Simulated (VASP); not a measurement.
Set up this calculation in VASP 6.6.1, as the native input.

* Task: single point
* Functional: PBE
* Potentials or basis: VASP PAW PBE potentials, release 64 (Li_sv)
* Cutoff: 520 eV
* k mesh: 26 × 26 × 26
* Occupations: gaussian, width 0.1 eV
* Spin: no spin polarisation
* Dipole correction: no
* Further INCAR settings: ALGO = Normal; EDIFF = 1e-06; NBANDS = 8

The structure of Li lies in POSCAR:

```
Li
1.0
   -1.5397064453      1.5396779586      2.1318731040
    1.5397064453     -1.5396779586      2.1318731040
    1.5397064453      1.5396779586     -2.1318731040
Li
1
Direct
    0.0000000000      0.0000000000      0.0000000000
```

The cell was built by a generator and needn't be a form met in nature.

The cell isn't the ideal one: the structure that the rattled cell fell into.

The input as run:

INCAR

```
PREC = Accurate
ENCUT = 520
EDIFF = 1E-6
ISMEAR = 0
SIGMA = 0.1
LREAL = False
LASPH = True
NELM = 100
ALGO = Normal
ISIF = 2
LWAVE = False
LCHARG = False
GGA = PE
NBANDS = 8
```

KPOINTS

```
regular mesh
0
Gamma
  26 26 26
```

Potentials or basis: VASP PAW PBE potentials, release 64 (Li_sv).

The run is started by

```sh
$ cat potpaw_PBE.64/Li_sv/POTCAR > POTCAR
$ mpirun -np 1 vasp_std > vasp.out
```

It gave:

The band gap on the k mesh is none (metal or under the smearing width).

Wall time 73 s on 1 thread of Intel(R) Xeon(R) 6975P-C (Granite Rapids) (shared host), peak memory 0.39 GiB.
